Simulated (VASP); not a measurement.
Method: PBE GGA, VASP's PBE PAW potentials (set 64) (plane waves; VASP).

Input for VASP

### KPOINTS
```
Automatic mesh
0
Gamma
10 10 10
0 0 0
```

File POSCAR:
```
NaF
1.0
  0.0000000000   2.3460490615   2.3460490615
  2.3460490615   0.0000000000   2.3460490615
  2.3460490615   2.3460490615   0.0000000000
Na F
1 1
Cartesian
 -0.0000000000  -0.0000000000  -0.1000000001
  2.3460490615   2.3460490615   2.3460490615
```

### INCAR
```
SYSTEM = NaF
PREC = Accurate
ENCUT = 600
EDIFF = 1E-7
NELM = 100
ALGO = Normal
LREAL = .FALSE.
LASPH = .TRUE.
ISMEAR = 0
SIGMA = 0.05
GGA = PE
LWAVE = .FALSE.
LCHARG = .FALSE.
ISIF = 2
```

POTCAR, in this order: Na_pv F (PBE.64 set). Program: vasp_std.

Task: What does the run give for the energy per atom (σ→0), largest force, band gap (on the k-mesh)?

Result: 
```
Quantity                          Result
------------------------  --------------
energy per atom (σ→0)     -4.280 eV/atom
band gap (on the k-mesh)         6.11 eV
largest force                 0.217 eV/Å
```

### OSZICAR
```
...
DAV:   8    -0.855970114954E+01   -0.11952E-02   -0.30803E-02  2262   0.456E+00    0.128E-01
DAV:   9    -0.856063990356E+01   -0.93875E-03   -0.44158E-03  2550   0.717E-01    0.958E-02
DAV:  10    -0.856054259746E+01    0.97306E-04   -0.60121E-04  2343   0.339E-01    0.122E-02
DAV:  11    -0.856054006158E+01    0.25359E-05   -0.17692E-05  2562   0.920E-02    0.335E-03
DAV:  12    -0.856054025040E+01   -0.18882E-06   -0.14948E-06  2352   0.229E-02    0.183E-03
DAV:  13    -0.856053991623E+01    0.33418E-06   -0.34222E-07  2322   0.740E-03    0.586E-04
DAV:  14    -0.856053984593E+01    0.70294E-07   -0.58534E-08  2342   0.434E-03
   1 F= -.85605398E+01 E0= -.85605398E+01  d E =-.148585E-21
```

The compound is NaF in the rock salt structure. This cell was strained or had an atom moved on purpose.
